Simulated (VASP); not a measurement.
# PbO (wurtzite type (invented)) (P6_3mc) in VASP: further runs

Runs on PbO (wurtzite type (invented)). Level: PBEsol. Tasks: single point, relaxation of cell and atoms, relaxation of the atoms.

Everything below comes from runs of VASP 6.6.1. Logs are shortened: lines on timing, memory, paths and dates and some standing lists are left out, and cuts for length are marked.

## Step 1: The cell of the first run

The structure is hexagonal, space group P6_3mc (No. 186). The conventional cell has a = 4.175 Å, b = 4.175 Å, c = 5.609 Å, α = 90.00°, β = 90.00°, γ = 120.00°. Within 3.1 Å of Pb (site symmetry 3m) lie 4 O at 2.34 to 2.46 Å. O (site symmetry 3m) has 4 Pb at 2.34 to 2.46 Å within 3.1 Å.

## Step 2: Single point, PBEsol (strain zz of +0.005, then relaxed in part)

Contents of INCAR:

```
PREC = Accurate
ENCUT = 520
EDIFF = 1E-6
ISMEAR = 0
SIGMA = 0.01
LREAL = False
LASPH = True
NELM = 60
ALGO = Normal
ISIF = 2
LWAVE = False
LCHARG = False
GGA = PS
NBANDS = 28
```

Contents of KPOINTS:

```
regular mesh
0
Gamma
  6 6 4
```

Contents of POSCAR:

```
PbO
1.0
    4.1748512570     -0.0000003432      0.0000000000
   -2.0874253313      3.6155274172      0.0000000000
    0.0000000000      0.0000000000      5.6092856806
Pb O
2 2
Direct
    0.3333333333      0.6666666667     -0.0206825268
    0.6666666667      0.3333333333      0.4793174732
    0.3333333333      0.6666666667      0.3956825268
    0.6666666667      0.3333333333      0.8956825268
```

Potentials or basis: VASP PAW PBE potentials, release 64 (Pb_d, O).

Run with:

```console
$ cat potpaw_PBE.64/Pb_d/POTCAR potpaw_PBE.64/O/POTCAR > POTCAR
$ mpirun -np 1 vasp_std > vasp.out
```

OUTCAR:

```text
PREC = Accurate
   ENCUT = 520
   EDIFF = 1E-6
   ISMEAR = 0
   LREAL = False
   LASPH = True
   NELM = 60
   ISIF = 2
   GGA = PS

 ion  position               nearest neighbor table
   1  0.333  0.667  0.979-   3 2.34   4 2.46   4 2.46   4 2.46   2 3.70   2 3.70   2 3.70   2 3.70
                             2 3.70   2 3.70
   2  0.667  0.333  0.479-   4 2.34   3 2.46   3 2.46   3 2.46   1 3.70   1 3.70   1 3.70   1 3.70
                             1 3.70   1 3.70
   3  0.333  0.667  0.396-   1 2.34   2 2.46   2 2.46   2 2.46
   4  0.667  0.333  0.896-   2 2.34   1 2.46   1 2.46   1 2.46

  LATTYP: Found a hexagonal cell.
 ALAT       =     4.1748512570
 C/A-ratio  =     1.3435893485

  Lattice vectors:

 A1 = (   4.1748512570,  -0.0000003432,   0.0000000000)
 A2 = (  -2.0874253313,   3.6155274172,   0.0000000000)
 A3 = (   0.0000000000,   0.0000000000,   5.6092856806)

Analysis of symmetry for initial positions (statically):
=====================================================================
 Subroutine PRICEL returns:
 Original cell was already a primitive cell.

 Routine SETGRP: Setting up the symmetry group for a
 hexagonal supercell.

 Subroutine GETGRP returns: Found 12 space group operations
 (whereof  6 operations were pure point group operations)
 out of a pool of 24 trial point group operations.

The static configuration has the point symmetry C_3v.
 The point group associated with its full space group is C_6v.

Analysis of symmetry for dynamics (positions and initial velocities):
=====================================================================
 Subroutine PRICEL returns:
 Original cell was already a primitive cell.

 Routine SETGRP: Setting up the symmetry group for a
 hexagonal supercell.

 Subroutine GETGRP returns: Found 12 space group operations
 (whereof  6 operations were pure point group operations)
 out of a pool of 24 trial point group operations.

The dynamic configuration has the point symmetry C_3v.
 The point group associated with its full space group is C_6v.

 Subroutine INISYM returns: Found 12 space group operations
 (whereof  6 operations are pure point group operations),
 and found     1 'primitive' translations

----------------------------------------------------------------------------------------

                                     Primitive cell

  volume of cell :      84.6682

  direct lattice vectors                    reciprocal lattice vectors
     4.174851257 -0.000000343  0.000000000     0.239529503  0.138292397  0.000000000
    -2.087425331  3.615527417  0.000000000     0.000000023  0.276584833  0.000000000
     0.000000000  0.000000000  5.609285681     0.000000000  0.000000000  0.178275819

  length of vectors
     4.174851257  4.174851257  5.609285681     0.276584833  0.276584833  0.178275819

  position of ions in fractional coordinates (direct lattice)
     0.333333333  0.666666667  0.979317473
     0.666666667  0.333333333  0.479317473
     0.333333333  0.666666667  0.395682527
     0.666666667  0.333333333  0.895682527

  ion indices of the primitive-cell ions
   primitive index   ion index
                 1           1
                 2           2
                 3           3
                 4           4

----------------------------------------------------------------------------------------

 KPOINTS: regular mesh

Automatic generation of k-mesh.
 Grid dimensions read from file:
 generate k-points for:    6    6    4

 Generating k-lattice:

  Cartesian coordinates                     Fractional coordinates (reciprocal lattice)
     0.039921584  0.023048733  0.000000000     0.166666667  0.000000000  0.000000000
     0.000000004  0.046097472  0.000000000     0.000000000  0.166666667  0.000000000
     0.000000000  0.000000000  0.044568955     0.000000000  0.000000000  0.250000000

  Length of vectors
     0.046097472  0.046097472  0.044568955

  Shift w.r.t. Gamma in fractional coordinates (k-lattice)
     0.000000000  0.000000000  0.000000000

 Subroutine IBZKPT returns following result:
 ===========================================

 Found     21 irreducible k-points:

 Following reciprocal coordinates:
            Coordinates               Weight
  0.000000  0.000000  0.000000      1.000000
  0.166667 -0.000000  0.000000      6.000000
  0.333333  0.000000  0.000000      6.000000
  0.500000  0.000000  0.000000      3.000000
  0.166667  0.166667  0.000000      6.000000
  0.333333  0.166667  0.000000     12.000000
[... 13 lines left out ...]
  0.333333  0.166667  0.500000     12.000000
  0.333333  0.333333  0.500000      2.000000
   k-points           NKPTS =     21   k-points in BZ     NKDIM =     21   number of bands    NBANDS=     28
   number of dos      NEDOS =    301   number of ions     NIONS =      4
   total plane-waves  NPLWV =  43008
   dimension x,y,z NGX =    32 NGY =   32 NGZ =   42
   dimension x,y,z NGXF=    64 NGYF=   64 NGZF=   84
   ions per type =               2   2
   NGX,Y,Z   is equivalent  to a cutoff of  12.74, 12.74, 12.45 a.u.
   NGXF,Y,Z  is equivalent  to a cutoff of  25.49, 25.49, 24.90 a.u.
 SYSTEM =  unknown system
   PREC   = accura    normal or accurate (medium, high low for compatibility)
   ISTART =      0    job   : 0-new  1-cont  2-samecut
   ICHARG =      2    charge: 1-file 2-atom 10-const
   ISPIN  =      1    spin polarized calculation?
   LNONCOLLINEAR =      F non collinear calculations
   LSORBIT =      F    spin-orbit coupling
   LASPH  =      T    aspherical Exc in radial PAW
   ENCUT  =  520.0 eV  38.22 Ry    6.18 a.u.   7.76  7.76 10.43*2*pi/ulx,y,z
   NELM   =     60;   NELMIN=  2; NELMDL= -5     # of ELM steps
   EDIFF  = 0.1E-05   stopping-criterion for ELM
   LREAL  =      F    real-space projection
   EDIFFG = 0.1E-04   stopping-criterion for IOM
   NSW    =      0    number of steps for IOM
   IBRION =     -1    ionic relax: 0-MD 1-quasi-New 2-CG
   NFREE  =      0    steps in history (QN), initial steepest desc. (CG)
   ISIF   =      2    stress and relaxation
   ISYM   =      2    0-nonsym 1-usesym 2-fastsym
   POTIM  = 0.5000    time-step for ionic-motion
   TEBEG  =    0.0;   TEEND  =   0.0 temperature during run
   PSTRESS=    0.0 pullay stress
   NELECT =      40.0000    total number of electrons
   NUPDOWN=      -1.0000    fix difference up-down
   EMIN   =  10.00;   EMAX   =-10.00  energy-range for DOS
   EFERMI =   0.00;   METHOD = LEGACY
   ISMEAR =     0;   SIGMA  =   0.01  broadening in eV -4-tet -1-fermi 0-gaus
   EFERMI_NEDOS =   21; number of points for ismear=-14 and -15
   IALGO  =     38    algorithm
   IMIX   =      4    mixing-type and parameters
     AMIX     =   0.40;   BMIX     =  1.00
     AMIX_MAG =   1.60;   BMIX_MAG =  1.00
  volume/ion in A,a.u.               =      21.17       142.84
  Fermi-wavevector in a.u.,A,eV,Ry     =   1.275033  2.409463 22.119116  1.625709
  Thomas-Fermi vector in A             =   2.407768
   LORBIT       =      0    0 simple, 1 ext, 2 COOP (PROOUT), +10 PAW based schemes
   GGA     = PS    functional components
   LHFCALC =     F    Hartree Fock is set to
   AEXX    =    0.0000 exact exchange contribution
   IVDW    =     0    specifies the selected vdW correction
   LEPSILON=     F    determine dielectric tensor
   LRPA    =     F    only Hartree local field effects (RPA)
 non-spin polarized calculation
 Gauss-broadening in eV      SIGMA  =   0.01
  energy-cutoff  :      520.00
  volume of cell :       84.67
 maximum number of plane-waves:      2307
 NGX is ok and might be reduce to    32
   NGX = 15   NGY = 15   NGZ = 21

 number of electron      40.0000004 magnetization

 Free energy of the ion-electron system (eV)
  ---------------------------------------------------
  ext. energy  EPLUGINS =         0.00000000
  ---------------------------------------------------
  free energy    TOTEN  =       -22.14056537 eV

  energy without entropy =      -22.14056537  energy(sigma->0) =      -22.14056537

 E-fermi :   4.7295     XC(G=0):  -9.7542

 val. band max:        4.6140765257   @ k =   0.3333   0.3333   0.5000
 cond. band min:       6.4151050709   @ k =   0.5000   0.0000   0.5000
 fundamental gap:      1.8010285452
 Fermi energy:         4.7294686141

 k-point     1 :       0.0000    0.0000    0.0000
  band No.  band energies     occupation
      1     -13.1512      2.00000
      2     -12.9811      2.00000
      3     -11.4545      2.00000
      4     -11.4545      2.00000
      5     -11.4172      2.00000
      6     -11.4172      2.00000
[... 20 lines left out ...]
     27      12.4222      0.00000
     28      14.7666      0.00000

 k-point     2 :       0.1667   -0.0000    0.0000
  band No.  band energies     occupation
      1     -13.1391      2.00000
      2     -12.9891      2.00000
      3     -11.4563      2.00000
      4     -11.4295      2.00000
      5     -11.4051      2.00000
      6     -11.4050      2.00000
[... 20 lines left out ...]
     27      13.6291      0.00000
     28      14.6007      0.00000

 k-point     3 :       0.3333    0.0000    0.0000
  band No.  band energies     occupation
      1     -13.1131      2.00000
      2     -13.0163      2.00000
      3     -11.4679      2.00000
      4     -11.4334      2.00000
      5     -11.3798      2.00000
      6     -11.3770      2.00000
[... 20 lines left out ...]
     27      13.4006      0.00000
     28      14.7239      0.00000

 k-point     4 :       0.5000    0.0000    0.0000
  band No.  band energies     occupation
      1     -13.0944      2.00000
      2     -13.0394      2.00000
      3     -11.4746      2.00000
      4     -11.4373      2.00000
      5     -11.3643      2.00000
      6     -11.3614      2.00000
[... 485 lines left out ...]
     27      14.2290      0.00000
     28      14.2290      0.00000

 k-point    20 :       0.3333    0.1667    0.5000
  band No.  band energies     occupation
      1     -12.9963      2.00000
      2     -12.9963      2.00000
      3     -11.4316      2.00000
      4     -11.4316      2.00000
      5     -11.4004      2.00000
      6     -11.4004      2.00000
[... 20 lines left out ...]
     27      14.5454      0.00000
     28      14.5454      0.00000

 k-point    21 :       0.3333    0.3333    0.5000
  band No.  band energies     occupation
      1     -12.9957      2.00000
      2     -12.9957      2.00000
      3     -11.4286      2.00000
      4     -11.4286      2.00000
      5     -11.3953      2.00000
      6     -11.3953      2.00000
[... 20 lines left out ...]
     27      14.8798      0.00000
     28      14.8798      0.00000

------------------------ aborting loop because EDIFF is reached ----------------------------------------

  FORCE on cell =-STRESS in cart. coord.  units (eV):
  Direction    XX          YY          ZZ          XY          YZ          ZX
  --------------------------------------------------------------------------------------
  -------------------------------------------------------------------------------------
  Total       -0.1603847     -0.1603847     -0.0933948      0.0000000      0.0000000      0.0000000
  in kB       -3.0349621     -3.0349621     -1.7673118      0.0000000      0.0000000      0.0000000
  external PRESSURE =      -2.6124120 kB  Pullay stress =       0.0000000 kB

 VOLUME and BASIS-vectors are now :
 -----------------------------------------------------------------------------
  energy-cutoff  :      520.00
  volume of cell :       84.67
      direct lattice vectors                 reciprocal lattice vectors
     4.174851257 -0.000000343  0.000000000     0.239529503  0.138292397  0.000000000
    -2.087425331  3.615527417  0.000000000     0.000000023  0.276584833  0.000000000
     0.000000000  0.000000000  5.609285681     0.000000000  0.000000000  0.178275819

 POSITION                                       TOTAL-FORCE (eV/Angst)
 -----------------------------------------------------------------------------------
      0.00000      2.41035      5.49327        -0.000000     -0.000000     -0.013692
      2.08743      1.20518      2.68863        -0.000000     -0.000000     -0.013692
      0.00000      2.41035      2.21950         0.000000     -0.000000      0.013692
      2.08743      1.20518      5.02414        -0.000000      0.000000      0.013692
 -----------------------------------------------------------------------------------
    total drift:                               -0.000000      0.000000      0.000989

  FREE ENERGIE OF THE ION-ELECTRON SYSTEM (eV)
  ---------------------------------------------------
  free  energy   TOTEN  =       -22.1405653698 eV

  energy  without entropy=      -22.1405653698  energy(sigma->0) =      -22.14056537
```

Wall time 54 s (1 thread of Intel Xeon Platinum 8259CL at 2.50GHz (Skylake/Cascade Lake), shared host); peak memory 0.21 GiB.

Results:

| Property | Result |
| --- | --- |
| Free energy | -22.1406 eV |
| Pressure | -0.3 GPa |
| Largest force | 0.014 eV/Å |
| Band gap on the k mesh | 1.80 eV, indirect (least direct gap 1.99 eV) |

Forces in eV/Å, atoms in the order of the input:
```
Pb   0.000  0.000 -0.014
Pb   0.000  0.000 -0.014
O    0.000  0.000  0.014
O    0.000  0.000  0.014
```

Levels at points of the mesh, in eV from the valence-band top:
| k point | band 18 | band 19 | band 20 | band 21 | band 22 | band 23 |
| --- | --- | --- | --- | --- | --- | --- |
| (0.00, 0.00, 0.00) | -2.24 | -2.24 | -2.22 | 3.73 | 4.64 | 4.64 |
| (0.50, 0.00, 0.00) | -2.66 | -1.02 | -0.86 | 2.07 | 3.41 | 4.76 |
| (0.00, 0.00, 0.50) | -2.61 | -1.65 | -1.65 | 3.52 | 3.52 | 4.75 |
| (0.50, 0.00, 0.50) | -2.73 | -0.70 | -0.70 | 1.80 | 1.80 | 4.73 |

Caveat: the cell differs from its parent crystal (strain zz of +0.005, then relaxed in part); the PAW data sets were made with another functional, which shifts forces and pressure a little; spin-orbit coupling is left out, which moves the levels of the heavy elements.

## Step 3: Single point, PBEsol

This run uses another cell than the first one, of 21.08 Å³/atom, 0.996 times its volume.

Edit INCAR of step 2 so:

```diff
@@ -4,6 +4,6 @@
 ISMEAR = 0
-SIGMA = 0.01
+SIGMA = 0.02
 LREAL = False
 LASPH = True
-NELM = 60
+NELM = 100
 ALGO = Normal
```

Contents of KPOINTS:

```
Automatic mesh
0
Gamma
  9 9 6
```

Contents of POSCAR:

```
PbO
1.0
    4.1713681945     -0.0000003429      0.0000000000
   -2.0856838003      3.6125109964      0.0000000000
    0.0000000000      0.0000000000      5.5948422384
Pb O
2 2
Direct
    0.3333333333      0.6666666667     -0.0212893219
    0.6666666667      0.3333333333      0.4787106781
    0.3333333333      0.6666666667      0.3962893219
    0.6666666667      0.3333333333      0.8962893219
```

Potentials or basis: VASP PAW PBE potentials, release 64 (Pb_d, O).

Run with:

```console
$ cat potpaw_PBE.64/Pb_d/POTCAR potpaw_PBE.64/O/POTCAR > POTCAR
$ mpirun -np 1 vasp_std > vasp.out
```

OUTCAR:

```text
PREC = Accurate
   ENCUT = 520
   EDIFF = 1E-6
   ISMEAR = 0
   LREAL = False
   LASPH = True
   NELM = 100
   ISIF = 2
   GGA = PS

 ion  position               nearest neighbor table
   1  0.333  0.667  0.979-   3 2.34   4 2.45   4 2.45   4 2.45   2 3.69   2 3.69   2 3.69   2 3.69
                             2 3.69   2 3.69
   2  0.667  0.333  0.479-   4 2.34   3 2.45   3 2.45   3 2.45   1 3.69   1 3.69   1 3.69   1 3.69
                             1 3.69   1 3.69
   3  0.333  0.667  0.396-   1 2.34   2 2.45   2 2.45   2 2.45
   4  0.667  0.333  0.896-   2 2.34   1 2.45   1 2.45   1 2.45

  LATTYP: Found a hexagonal cell.
 ALAT       =     4.1713681945
 C/A-ratio  =     1.3412487169

  Lattice vectors:

 A1 = (   4.1713681945,  -0.0000003429,   0.0000000000)
 A2 = (  -2.0856838003,   3.6125109964,   0.0000000000)
 A3 = (   0.0000000000,   0.0000000000,   5.5948422384)

Analysis of symmetry for initial positions (statically):
=====================================================================
 Subroutine PRICEL returns:
 Original cell was already a primitive cell.

[... 170 lines left out ...]
  ext. energy  EPLUGINS =         0.00000000
  ---------------------------------------------------
  free energy    TOTEN  =       -22.14121936 eV

  energy without entropy =      -22.14121936  energy(sigma->0) =      -22.14121936

 E-fermi :   4.7765     XC(G=0):  -9.7757

 val. band max:        4.6713075693   @ k =   0.3333   0.3333   0.5000
 cond. band min:       6.4388345599   @ k =   0.4444   0.0000   0.3333
 fundamental gap:      1.7675269907
 Fermi energy:         4.7764592337

 k-point     1 :       0.0000    0.0000    0.0000
  band No.  band energies     occupation
      1     -13.1265      2.00000
      2     -12.9605      2.00000
      3     -11.4127      2.00000
      4     -11.4127      2.00000
      5     -11.3745      2.00000
      6     -11.3745      2.00000
[... 733 lines left out ...]
     27      12.2216      0.00000
     28      15.4613      0.00000

 [... further k-points ...]
[... 5 lines left out ...]
  --------------------------------------------------------------------------------------
  -------------------------------------------------------------------------------------
  Total       -0.0093566     -0.0093566      0.0028130      0.0000000     -0.0000000     -0.0000000
  in kB       -0.1778083     -0.1778083      0.0534576      0.0000000     -0.0000000     -0.0000000
  external PRESSURE =      -0.1007196 kB  Pullay stress =       0.0000000 kB

 VOLUME and BASIS-vectors are now :
 -----------------------------------------------------------------------------
  energy-cutoff  :      520.00
  volume of cell :       84.31
      direct lattice vectors                 reciprocal lattice vectors
     4.171368195 -0.000000343  0.000000000     0.239729509  0.138407870  0.000000000
    -2.085683800  3.612510996  0.000000000     0.000000023  0.276815780  0.000000000
     0.000000000  0.000000000  5.594842238     0.000000000  0.000000000  0.178736050

 POSITION                                       TOTAL-FORCE (eV/Angst)
 -----------------------------------------------------------------------------------
      0.00000      2.40834      5.47573        -0.000000      0.000000     -0.015089
      2.08568      1.20417      2.67831        -0.000000     -0.000000     -0.015089
      0.00000      2.40834      2.21718         0.000000     -0.000000      0.015089
      2.08568      1.20417      5.01460        -0.000000      0.000000      0.015089
 -----------------------------------------------------------------------------------
    total drift:                               -0.000000      0.000000      0.000596

  FREE ENERGIE OF THE ION-ELECTRON SYSTEM (eV)
  ---------------------------------------------------
  free  energy   TOTEN  =       -22.1412193563 eV

  energy  without entropy=      -22.1412193563  energy(sigma->0) =      -22.14121936
```

stdout:

```text
POSCAR found type information on POSCAR PbO
 POSCAR found :  2 types and       4 ions
 scaLAPACK will be used
 -----------------------------------------------------------------------------
|                                                                             |
|                                                                             |
|     You enforced a specific xc type in the INCAR file but a different       |
|     I HOPE YOU KNOW WHAT YOU ARE DOING!                                     |
|                                                                             |
 -----------------------------------------------------------------------------

 LDA part: xc-table for (Slater+PW92), standard interpolation
 POSCAR, INCAR and KPOINTS ok, starting setup
 FFT: planning ... GRIDC
 FFT: planning ... GRID_SOFT
 FFT: planning ... GRID
 WAVECAR not read
 entering main loop
```

Wall time 1.7 min (1 thread of Intel Xeon Platinum 8259CL at 2.50GHz (Skylake/Cascade Lake), shared host); peak memory 0.25 GiB.

What came out:

| Item | Value |
| --- | --- |
| Free energy | -22.1412 eV |
| Pressure | 0.0 GPa |
| Largest force | 0.015 eV/Å |
| Band gap on the k mesh | 1.77 eV, indirect (least direct gap 1.97 eV) |

Forces in eV/Å, atoms in the order of the input:
```
Pb   0.000  0.000 -0.015
Pb   0.000  0.000 -0.015
O    0.000  0.000  0.015
O    0.000  0.000  0.015
```

Caveat: the PAW data sets were made with another functional, which shifts forces and pressure a little; spin-orbit coupling is left out, which moves the levels of the heavy elements. A k mesh can miss the band edges.

(Continued in part 2 of 2.)
